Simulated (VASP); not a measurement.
Level of theory: PBE GGA, VASP's PBE PAW potentials (set 64) (plane waves; VASP).

A VASP calculation is set up with these files.

POSCAR:
```
Nb
1
   -1.6830000000     1.6830000000     1.6830000000
    1.6830000000    -1.6830000000     1.6830000000
    1.6830000000     1.6830000000    -1.6830000000
Nb
1
Direct
  0.0000000000   0.0000000000   0.0000000000
```

INCAR:
```
SYSTEM  =  Nb
PREC  =  Accurate; ENCUT  =  400; LREAL  =  .FALSE.
LASPH  =  .TRUE.; KSPACING  =  0.6; KGAMMA  =  .TRUE.
EDIFF  =  1E-6; NELM  =  100; ALGO  =  Normal
LMAXMIX  =  4
ISMEAR  =  1; SIGMA  =  0.1
GGA  =  PE
ISIF  =  2
LWAVE  =  .FALSE.; LCHARG  =  .FALSE.
```

POTCAR, in this order: Nb_sv (PBE.64 set). Program: vasp_std.

The resulting files:

**OSZICAR**
```
       N       E                     dE             d eps       ncg     rms          rms(c)
DAV:   1     0.818144102705E+02    0.81814E+02   -0.68527E+03   216   0.105E+03
DAV:   2    -0.622271307739E+01   -0.88037E+02   -0.85188E+02   224   0.360E+02
DAV:   3    -0.103632175009E+02   -0.41405E+01   -0.37735E+01   286   0.616E+01
DAV:   4    -0.105753077587E+02   -0.21209E+00   -0.21081E+00   264   0.137E+01
DAV:   5    -0.105820849073E+02   -0.67771E-02   -0.67744E-02   310   0.226E+00    0.681E+00
DAV:   6    -0.101499709388E+02    0.43211E+00   -0.86838E-01   308   0.117E+01    0.228E+00
DAV:   7    -0.101174118813E+02    0.32559E-01   -0.17603E-01   312   0.511E+00    0.914E-01
DAV:   8    -0.101226965037E+02   -0.52846E-02   -0.11060E-02   246   0.155E+00    0.729E-02
DAV:   9    -0.101226596592E+02    0.36845E-04   -0.93662E-04   318   0.339E-01    0.390E-02
DAV:  10    -0.101226714431E+02   -0.11784E-04   -0.22836E-05   228   0.676E-02    0.137E-02
DAV:  11    -0.101226638488E+02    0.75943E-05   -0.32550E-06   242   0.282E-02    0.331E-03
DAV:  12    -0.101226641687E+02   -0.31987E-06   -0.11031E-07   118   0.396E-03
   1 F= -.10122664E+02 E0= -.10121793E+02  d E =-.261391E-02
```

### OUTCAR
```
------------------------ aborting loop because EDIFF is reached ----------------------------------------
  FORCE on cell =-STRESS in cart. coord.  units (eV):
  Direction    XX          YY          ZZ          XY          YZ          ZX
  --------------------------------------------------------------------------------------
  Total       -1.2528514     -1.2528514     -1.2528514      0.0000000      0.0000000     -0.0000000
  in kB     -105.2683480   -105.2683480   -105.2683480      0.0000000      0.0000000     -0.0000000
  external PRESSURE =    -105.2683480 kB  Pullay stress =       0.0000000 kB
  volume of cell :       19.07
      direct lattice vectors                 reciprocal lattice vectors
    -1.683000000  1.683000000  1.683000000     0.000000000  0.297088532  0.297088532
     1.683000000 -1.683000000  1.683000000     0.297088532  0.000000000  0.297088532
     1.683000000  1.683000000 -1.683000000     0.297088532  0.297088532  0.000000000
 POSITION                                       TOTAL-FORCE (eV/Angst)
 -----------------------------------------------------------------------------------
      0.00000      0.00000      0.00000         0.000000     -0.000000     -0.000000
 -----------------------------------------------------------------------------------
    total drift:                                0.000000     -0.000000      0.000000
  FREE ENERGIE OF THE ION-ELECTRON SYSTEM (eV)
  ---------------------------------------------------
  free  energy   TOTEN  =       -10.1226641687 eV

  energy  without entropy=      -10.1200502634  energy(sigma->0) =      -10.12179287
```
(Selected blocks of OUTCAR.)

### OUTCAR
```
 val. band max:       10.5688134844   @ k =  -0.4000   0.4000   0.2000

 cond. band min:      10.6704604900   @ k =   0.4000   0.2000   0.0000


 Fermi energy:        10.5702167910

 k-point     1 :       0.0000    0.0000    0.0000
  band No.  band energies     occupation
      1     -43.9416      2.00000
      2     -19.3618      2.00000
      3     -19.3618      2.00000
      4     -19.3618      2.00000
      5       4.5924      2.00000
      6      10.8369     -0.00107
      7      10.8369     -0.00107
      8      10.8369     -0.00107
      9      13.5583      0.00000
     10      13.5583      0.00000

 k-point     2 :       0.2000    0.0000    0.0000
  band No.  band energies     occupation
      1     -43.8748      2.00000
      2     -19.7733      2.00000
      3     -19.4896      2.00000
      4     -19.3645      2.00000
      5       5.9463      2.00000
      6      10.0775      2.00000
      7      10.4682      2.05414
      8      12.2528     -0.00000
      9      12.9995      0.00000
     10      13.6282      0.00000

 k-point     3 :       0.4000    0.0000    0.0000
  band No.  band energies     occupation
      1     -43.7648      2.00000
      2     -20.3984      2.00000
      3     -19.6907      2.00000
      4     -19.3696      2.00000
      5       7.0099      2.00000
      6       9.0969      2.00000
      7      11.5604     -0.00000
      8      13.5551      0.00000
      9      14.0704      0.00000
     10      15.5360      0.00000

 k-point     4 :       0.2000    0.2000    0.0000
  band No.  band energies     occupation
      1     -43.7861      2.00000
      2     -20.1889      2.00000
      3     -19.6728      2.00000
      4     -19.4526      2.00000
      5       7.6402      2.00000
      6       9.3845      2.00000
      7       9.8532      2.00000
      8      12.8836      0.00000
      9      14.1985      0.00000
     10      15.2270      0.00000

 k-point     5 :       0.4000    0.2000    0.0000
...
```

The compound is Nb in the bcc structure. The cell was not relaxed at this level. The run is one of a series of settings (KGAMMA = .TRUE., KSPACING = 0.6, KPOINTS file removed against the base run), some of them coarse on purpose. This one is coarse: KSPACING = 0.6 gives only a 5×5×5 k-mesh here, against 14×14×14 in the base run. Nb is a metal, so the space between the printed valence band maximum and conduction band minimum is an artefact of the sparse mesh and no band gap.
